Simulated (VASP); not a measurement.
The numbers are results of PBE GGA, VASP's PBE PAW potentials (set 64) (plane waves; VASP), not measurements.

VASP input:

**INCAR**
```
ALGO = Normal
EDIFF = 1E-6
EDIFFG = -0.02
ENCUT = 620
GGA = PE
IBRION = 2
ISIF = 3
ISMEAR = 1
LASPH = .TRUE.
LCHARG = .FALSE.
LMAXMIX = 4
LREAL = .FALSE.
LWAVE = .FALSE.
NELM = 100
NSW = 40
PREC = Accurate
PSTRESS = 300
SIGMA = 0.1
SYSTEM = ZrN
```

**POSCAR**
```
ZrN
1
    0.0000000000     2.2455952716     2.2455952716
    2.2455952716     0.0000000000     2.2455952716
    2.2455952716     2.2455952716     0.0000000000
Zr N
1 1
Direct
  0.0000000000   0.0000000000   0.0000000000
  0.5000000000   0.5000000000   0.5000000000
```

**KPOINTS**
```
Automatic mesh
0
Gamma
14 14 14
0 0 0
```

POTCAR, in this order: Zr_sv N (PBE.64 set). Program: vasp_std.

The run wrote:

**OSZICAR**
```
       N       E                     dE             d eps       ncg     rms          rms(c)
DAV:   1     0.149348052111E+03    0.14935E+03   -0.10749E+04  2496   0.164E+03
DAV:   2    -0.155411698313E+02   -0.16489E+03   -0.15594E+03  2952   0.409E+02
DAV:   3    -0.233958421316E+02   -0.78547E+01   -0.76926E+01  3440   0.889E+01
DAV:   4    -0.237165681160E+02   -0.32073E+00   -0.32029E+00  3424   0.155E+01
DAV:   5    -0.237223041963E+02   -0.57361E-02   -0.57357E-02  3300   0.195E+00    0.253E+01
DAV:   6    -0.203261931766E+02    0.33961E+01   -0.16880E+01  3064   0.358E+01    0.105E+01
DAV:   7    -0.202880743771E+02    0.38119E-01   -0.10539E+00  3420   0.882E+00    0.742E+00
DAV:   8    -0.202786247951E+02    0.94496E-02   -0.17266E-01  2980   0.420E+00    0.130E+00
DAV:   9    -0.202717501742E+02    0.68746E-02   -0.46537E-02  3252   0.153E+00    0.461E-01
DAV:  10    -0.202717251989E+02    0.24975E-04   -0.28944E-03  2872   0.674E-01    0.192E-01
DAV:  11    -0.202717220727E+02    0.31261E-05   -0.18994E-04  2992   0.163E-01    0.315E-02
DAV:  12    -0.202717184822E+02    0.35906E-05   -0.44164E-06  3124   0.251E-02    0.354E-03
DAV:  13    -0.202717186223E+02   -0.14017E-06   -0.14252E-07  1592   0.474E-03
   1 F= -.16031042E+02 E0= -.16030727E+02  d E =-.160310E+02
       N       E                     dE             d eps       ncg     rms          rms(c)
DAV:   1    -0.208149078760E+02   -0.54319E+00   -0.39171E+01  2508   0.759E+01    0.171E+01
DAV:   2    -0.198435102809E+02    0.97140E+00   -0.18048E+00  2508   0.178E+01    0.500E+00
DAV:   3    -0.196739017941E+02    0.16961E+00   -0.13610E+00  3564   0.108E+01    0.224E+00
DAV:   4    -0.196956878478E+02   -0.21786E-01   -0.24272E-02  2988   0.197E+00    0.116E+00
DAV:   5    -0.197145562136E+02   -0.18868E-01   -0.23062E-02  3944   0.943E-01    0.358E-01
DAV:   6    -0.197178059508E+02   -0.32497E-02   -0.47284E-03  4004   0.497E-01    0.814E-02
DAV:   7    -0.197178258830E+02   -0.19932E-04   -0.68928E-05  2860   0.112E-01    0.331E-02
DAV:   8    -0.197178390068E+02   -0.13124E-04   -0.17176E-05  3116   0.574E-02    0.121E-02
DAV:   9    -0.197178388156E+02    0.19124E-06   -0.53698E-07  1508   0.975E-03
   2 F= -.15897170E+02 E0= -.15896882E+02  d E =0.133872E+00
       N       E                     dE             d eps       ncg     rms          rms(c)
DAV:   1    -0.206806554809E+02   -0.96282E+00   -0.20043E+01  2528   0.563E+01    0.113E+01
DAV:   2    -0.202740470692E+02    0.40661E+00   -0.13576E+00  2740   0.143E+01    0.387E+00
DAV:   3    -0.201569310064E+02    0.11712E+00   -0.64889E-01  3628   0.785E+00    0.143E+00
DAV:   4    -0.201657162638E+02   -0.87853E-02   -0.11849E-02  2940   0.142E+00    0.698E-01
DAV:   5    -0.201743859504E+02   -0.86697E-02   -0.85623E-03  3896   0.567E-01    0.271E-01
DAV:   6    -0.201763639226E+02   -0.19780E-02   -0.26625E-03  4040   0.351E-01    0.629E-02
DAV:   7    -0.201763802162E+02   -0.16294E-04   -0.38276E-05  2804   0.869E-02    0.158E-02
DAV:   8    -0.201763805976E+02   -0.38148E-06   -0.33827E-06  2964   0.265E-02
   3 F= -.16051407E+02 E0= -.16051101E+02  d E =-.203648E-01
       N       E                     dE             d eps       ncg     rms          rms(c)
DAV:   1    -0.201733653788E+02    0.30148E-02   -0.19834E-03  2516   0.545E-01    0.111E-01
DAV:   2    -0.201733192851E+02    0.46094E-04   -0.11472E-04  2576   0.136E-01    0.343E-02
DAV:   3    -0.201733095802E+02    0.97049E-05   -0.60037E-05  3628   0.738E-02    0.137E-02
DAV:   4    -0.201733111804E+02   -0.16002E-05   -0.10457E-06  2120   0.135E-02    0.751E-03
DAV:   5    -0.201733129929E+02   -0.18124E-05   -0.88507E-07  1696   0.660E-03    0.264E-03
DAV:   6    -0.201733136879E+02   -0.69508E-06   -0.30695E-07  1276   0.491E-03
   4 F= -.16051424E+02 E0= -.16051118E+02  d E =-.203817E-01
```

OUTCAR:
```
------------------------ aborting loop because EDIFF is reached ----------------------------------------
  FORCE on cell =-STRESS in cart. coord.  units (eV):
  Direction    XX          YY          ZZ          XY          YZ          ZX
  --------------------------------------------------------------------------------------
  Total        4.1179725      4.1179725      4.1179725      0.0000000     -0.0000000     -0.0000000
  in kB      299.7148985    299.7148985    299.7148985      0.0000000     -0.0000000     -0.0000000
  external PRESSURE =      -0.2851015 kB  Pullay stress =     300.0000000 kB
  volume of cell :       22.01
      direct lattice vectors                 reciprocal lattice vectors
     0.000000000  2.224429087  2.224429087    -0.224776777  0.224776777  0.224776777
     2.224429087 -0.000000000  2.224429087     0.224776777 -0.224776777  0.224776777
     2.224429087  2.224429087  0.000000000     0.224776777  0.224776777 -0.224776777
  FREE ENERGIE OF THE ION-ELECTRON SYSTEM (eV)
  ---------------------------------------------------
  free  energy   TOTEN  =       -20.1733136879 eV

  energy  without entropy=      -20.1723963062  energy(sigma->0) =      -20.17300789
  enthalpy is  TOTEN    =       -16.0514240081 eV   P V=        4.1218896798

 reached required accuracy - stopping structural energy minimisation
```
(Selected blocks of OUTCAR.)

**CONTCAR**
```
ZrN
   1.00000000000000
     0.0000000000000000    2.2244290868458183    2.2244290868458183
     2.2244290868458183   -0.0000000000000000    2.2244290868458183
     2.2244290868458183    2.2244290868458183    0.0000000000000000
  Zr              N
     1     1
Direct
     1.0000000000000000    1.0000000000000000    1.0000000000000000
     0.5000000000000000    0.5000000000000000    0.5000000000000000
```

Energy and stress use the plane-wave basis of the starting cell.

The compound is ZrN in the rock salt structure. This run relaxes it under an external pressure of 30 GPa. Symmetry was kept, so distortions that lower it aren't found. The electron count is odd and the run is not spin-polarised, which forces a metal.
